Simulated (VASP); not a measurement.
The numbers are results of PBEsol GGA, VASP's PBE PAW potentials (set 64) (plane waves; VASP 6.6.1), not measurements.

Input for VASP

File KPOINTS:
```
Automatic mesh
0
Gamma
3 3 3
0 0 0
```

**INCAR**
```
SYSTEM = FeF3
PREC = Accurate
ENCUT = 400
EDIFF = 1E-6
NELM = 100
ALGO = Normal
LREAL = .FALSE.
LASPH = .TRUE.
ISMEAR = -1
SIGMA = 0.1
GGA = PS
LMAXMIX = 4
LWAVE = .FALSE.
LCHARG = .FALSE.
ISIF = 2
ISPIN = 2
MAGMOM = 4.0 4.0 0.0 0.0 0.0 0.0 0.0 0.0
LORBIT = 11
```

**POSCAR**
```
FeF3
4.3560810
  0.5842754072   0.3373316520   1.0000000000
 -0.5842754072   0.3373316520   1.0000000000
  0.0000000000  -0.6746633040   1.0000000000
Fe F
2 6
Direct
  0.5000000000   0.5000000000   0.5000000000
  0.0000000000   0.0000000000   0.0000000000
  0.3393000000   0.1607000000   0.7500000000
  0.7500000000   0.3393000000   0.1607000000
  0.1607000000   0.7500000000   0.3393000000
  0.6607000000   0.8393000000   0.2500000000
  0.2500000000   0.6607000000   0.8393000000
  0.8393000000   0.2500000000   0.6607000000
```

POTCAR, in this order: Fe F (PBE.64 set). Program: vasp_std.

The resulting files:

### OUTCAR
```
 ion  position               nearest neighbor table
   1  0.500  0.500  0.500-   5 1.88   8 1.88   7 1.88   4 1.88   3 1.88   6 1.88
   2  0.000  0.000  0.000-   4 1.88   7 1.88   5 1.88   8 1.88   3 1.88   6 1.88
   3  0.339  0.161  0.750-   1 1.88   2 1.88
   4  0.750  0.339  0.161-   2 1.88   1 1.88
   5  0.161  0.750  0.339-   1 1.88   2 1.88
   6  0.661  0.839  0.250-   1 1.88   2 1.88
   7  0.250  0.661  0.839-   2 1.88   1 1.88
   8  0.839  0.250  0.661-   1 1.88   2 1.88
  LATTYP: Found a trigonal (rhomboedric) cell.
 ALAT       =     5.2547598385
 COS(alpha) =     0.5308070233
 Subroutine PRICEL returns:
 Original cell was already a primitive cell.
 Subroutine GETGRP returns: Found 12 space group operations
The static configuration has the point symmetry S_6 .
 The point group associated with its full space group is D_3d.
The dynamic configuration has the point symmetry S_6 .
The overall configuration has the point symmetry S_6 .
 Subroutine INISYM returns: Found 12 space group operations
 Subroutine IBZKPT returns following result:
 Found      6 irreducible k-points:

 Following reciprocal coordinates:
            Coordinates               Weight
  0.000000  0.000000  0.000000      1.000000
  0.333333 -0.000000  0.000000      6.000000
  0.333333  0.333333  0.000000      6.000000
 -0.333333  0.333333  0.000000      6.000000
  0.333333  0.333333  0.333333      2.000000
 -0.333333  0.333333  0.333333      6.000000
   k-points           NKPTS =      6   k-points in BZ     NKDIM =      6   number of bands    NBANDS=     38
   number of dos      NEDOS =    301   number of ions     NIONS =      8
   total plane-waves  NPLWV =  46656
   dimension x,y,z NGX =    36 NGY =   36 NGZ =   36
   dimension x,y,z NGXF=    72 NGYF=   72 NGZF=   72
   ions per type =               2   6
   PREC   = accura    normal or accurate (medium, high low for compatibility)
   ISTART =      0    job   : 0-new  1-cont  2-samecut
   ICHARG =      2    charge: 1-file 2-atom 10-const
...
```

OSZICAR:
```
       N       E                     dE             d eps       ncg     rms          rms(c)
DAV:   1     0.665730654213E+03    0.66573E+03   -0.24989E+04   912   0.136E+03
DAV:   2     0.273961119741E+02   -0.63833E+03   -0.57794E+03  1002   0.409E+02
DAV:   3    -0.534733973994E+02   -0.80870E+02   -0.79142E+02  1014   0.182E+02
DAV:   4    -0.558106013408E+02   -0.23372E+01   -0.23313E+01  1020   0.357E+01
DAV:   5    -0.558910633061E+02   -0.80462E-01   -0.80429E-01  1112   0.597E+00    0.394E+01
DAV:   6    -0.462870780216E+02    0.96040E+01   -0.48947E+01  1276   0.802E+01    0.401E+01
DAV:   7    -0.460736392370E+02    0.21344E+00   -0.36763E+00  1292   0.316E+01    0.245E+01
DAV:   8    -0.459848374359E+02    0.88802E-01   -0.55091E-01  1192   0.599E+00    0.140E+01
DAV:   9    -0.459268075202E+02    0.58030E-01   -0.79613E-02  1350   0.717E+00    0.205E+00
DAV:  10    -0.459348631135E+02   -0.80556E-02   -0.35528E-02  1226   0.361E+00    0.111E+00
DAV:  11    -0.459332265810E+02    0.16365E-02   -0.16632E-02  1208   0.379E+00    0.500E-01
DAV:  12    -0.459327604012E+02    0.46618E-03   -0.37041E-03  1244   0.145E+00    0.997E-02
DAV:  13    -0.459328261223E+02   -0.65721E-04   -0.58475E-04  1380   0.226E-01    0.654E-02
DAV:  14    -0.459328242447E+02    0.18776E-05   -0.94787E-05  1300   0.210E-01    0.293E-02
DAV:  15    -0.459328271567E+02   -0.29120E-05   -0.10282E-05  1188   0.367E-02    0.861E-03
DAV:  16    -0.459328273912E+02   -0.23452E-06   -0.74879E-07   648   0.193E-02
   1 F= -.45932827E+02 E0= -.45893800E+02  d E =-.780550E-01  mag=     9.3107
```

OUTCAR:
```
------------------------ aborting loop because EDIFF is reached ----------------------------------------
  FORCE on cell =-STRESS in cart. coord.  units (eV):
  Direction    XX          YY          ZZ          XY          YZ          ZX
  --------------------------------------------------------------------------------------
  Total       -1.2080700     -1.2080706     -1.2445504      0.0000000      0.0000000     -0.0000000
  in kB      -19.8010800    -19.8010904    -20.3990192      0.0000000      0.0000000     -0.0000000
  external PRESSURE =     -20.0003965 kB  Pullay stress =       0.0000000 kB
  volume of cell :       97.75
      direct lattice vectors                 reciprocal lattice vectors
     2.545151000  1.469444000  4.356081000     0.196451998  0.113421584  0.076521381
    -2.545151000  1.469444000  4.356081000    -0.196451998  0.113421584  0.076521381
     0.000000000 -2.938888000  4.356081000     0.000000000 -0.226843169  0.076521381
 POSITION                                       TOTAL-FORCE (eV/Angst)
 -----------------------------------------------------------------------------------
      0.00000      0.00000      6.53412         0.000000      0.000000      0.000000
      0.00000      0.00000      0.00000         0.000000      0.000000      0.000000
      0.45456     -1.46944      5.44510         0.330783      0.000000     -0.000000
      1.04529      1.12839      5.44510        -0.165392      0.286467      0.000000
     -1.49986      0.34106      5.44510        -0.165392     -0.286467      0.000000
     -0.45456      1.46944      7.62314        -0.330783      0.000000     -0.000000
     -1.04529     -1.12839      7.62314         0.165392     -0.286467      0.000000
      1.49986     -0.34106      7.62314         0.165392      0.286467      0.000000
 -----------------------------------------------------------------------------------
    total drift:                               -0.000000      0.000000      0.000000
  FREE ENERGIE OF THE ION-ELECTRON SYSTEM (eV)
  ---------------------------------------------------
  free  energy   TOTEN  =       -45.9328273912 eV

  energy  without entropy=      -45.8547724169  energy(sigma->0) =      -45.89379990

 total charge

# of ion       s       p       d       tot
------------------------------------------
    1        0.373   0.602   5.894   6.869
    2        0.373   0.602   5.894   6.869
    3        1.773   4.378   0.000   6.151
    4        1.773   4.378   0.000   6.151
    5        1.773   4.378   0.000   6.151
    6        1.773   4.378   0.000   6.151
    7        1.773   4.378   0.000   6.151
    8        1.773   4.378   0.000   6.151
--------------------------------------------------
tot         11.385  27.474  11.788  50.647

 magnetization (x)

# of ion       s       p       d       tot
------------------------------------------
    1        0.020   0.031   3.936   3.986
    2        0.020   0.031   3.936   3.986
    3        0.010   0.174   0.000   0.184
    4        0.010   0.174   0.000   0.184
    5        0.010   0.174   0.000   0.184
    6        0.010   0.174   0.000   0.184
    7        0.010   0.174   0.000   0.184
    8        0.010   0.174   0.000   0.184
--------------------------------------------------
tot          0.097   1.108   7.871   9.076
```
(Selected blocks of OUTCAR.)

### OUTCAR
```
 val. band max:        0.1920049572   @ k =   0.0000   0.0000   0.0000

 cond. band min:       0.5422508964   @ k =  -0.3333   0.3333   0.0000


 Fermi energy:         0.2745659344

 spin component 1

 k-point     1 :       0.0000    0.0000    0.0000
  band No.  band energies     occupation
      1     -23.7057      1.00000
      2     -22.8168      1.00000
      3     -22.8168      1.00000
      4     -22.8052      1.00000
      5     -22.7924      1.00000
      6     -22.7924      1.00000
      7      -7.9735      1.00000
      8      -7.8040      1.00000
      9      -7.8040      1.00000
     10      -6.5662      1.00000
     11      -6.5662      1.00000
     12      -6.5510      1.00000
     13      -6.1428      1.00000
     14      -6.1428      1.00000
     15      -5.9458      1.00000
     16      -4.1443      1.00000
     17      -4.0273      1.00000
     18      -4.0273      1.00000
     19      -3.7970      1.00000
     20      -3.5427      1.00000
     21      -3.5427      1.00000
     22      -3.4499      1.00000
     23      -3.4499      1.00000
     24      -3.3035      1.00000
     25      -3.3035      1.00000
     26      -3.2903      1.00000
     27      -3.0887      1.00000
     28      -2.6293      1.00000
     29      -2.6293      1.00000
     30      -2.1371      1.00000
     31      -1.7825      1.00000
     32      -1.7825      1.00000
     33       0.6829      0.01657
     34       0.6829      0.01657
     35       5.3928      0.00000
     36      10.7880      0.00000
     37      12.0131      0.00000
     38      12.3396      0.00000

 k-point     2 :       0.3333   -0.0000    0.0000
  band No.  band energies     occupation
      1     -23.4897      1.00000
      2     -23.0377      1.00000
      3     -22.8295      1.00000
      4     -22.8272      1.00000
      5     -22.8005      1.00000
      6     -22.7927      1.00000
      7      -7.5020      1.00000
      8      -7.4601      1.00000
...
```

At this cut-off the stress carries a Pulay error, which pulls relaxed volumes low. The moments were started parallel, and other spin orders were not tried in this run.

The structure comes from a measured FeF3 entry of the Crystallography Open Database, whose conditions weren't checked. The cell was not relaxed at this level, and its volume differs by -5.9 % from the start's. The k-mesh is coarse (spacing up to 0.50 per Å, 2π included), so the numbers may not be converged in it.
